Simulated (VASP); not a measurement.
OSZICAR of a VASP run on SrSe (rock salt):

### OSZICAR
```
       N       E                     dE             d eps       ncg     rms          rms(c)
DAV:   1     0.710294973790E+02    0.71029E+02   -0.71928E+03   696   0.113E+03
DAV:   2    -0.537495062416E+01   -0.76404E+02   -0.71750E+02   916   0.206E+02
DAV:   3    -0.936225584745E+01   -0.39873E+01   -0.39658E+01   952   0.444E+01
DAV:   4    -0.951097193764E+01   -0.14872E+00   -0.14862E+00  1048   0.739E+00
DAV:   5    -0.951326652624E+01   -0.22946E-02   -0.22944E-02   940   0.807E-01    0.149E+01
DAV:   6    -0.927064702437E+01    0.24262E+00   -0.49739E-01   840   0.373E+00    0.952E+00
DAV:   7    -0.927440727712E+01   -0.37603E-02   -0.34036E-01  1008   0.362E+00    0.198E+00
DAV:   8    -0.927175019682E+01    0.26571E-02   -0.49441E-02   836   0.118E+00    0.413E-01
DAV:   9    -0.927193959254E+01   -0.18940E-03   -0.16641E-03   868   0.306E-01    0.147E-01
DAV:  10    -0.927232743581E+01   -0.38784E-03   -0.34171E-04   804   0.136E-01    0.192E-02
DAV:  11    -0.927235547767E+01   -0.28042E-04   -0.38023E-05   976   0.395E-02    0.226E-02
DAV:  12    -0.927235870292E+01   -0.32252E-05   -0.63016E-06   884   0.169E-02    0.897E-03
DAV:  13    -0.927235874734E+01   -0.44426E-07   -0.32746E-07   860   0.386E-03
   1 F= -.92723587E+01 E0= -.92723587E+01  d E =-.280454E-20
```

Task: Which electronic solver shows in the log?

Result: It is blocked Davidson (ALGO = Normal, or the opening steps of other solvers). The INCAR had ALGO = Normal.

Task: Can the final energy be trusted as converged?

Result: The calculation finished and met its thresholds. It stopped with EDIFF = 1E-7, NELM = 100 (PBE GGA, plane waves, VASP's PBE PAW potentials (set 64)).

The compound is SrSe in the rock salt structure. It was relaxed first.
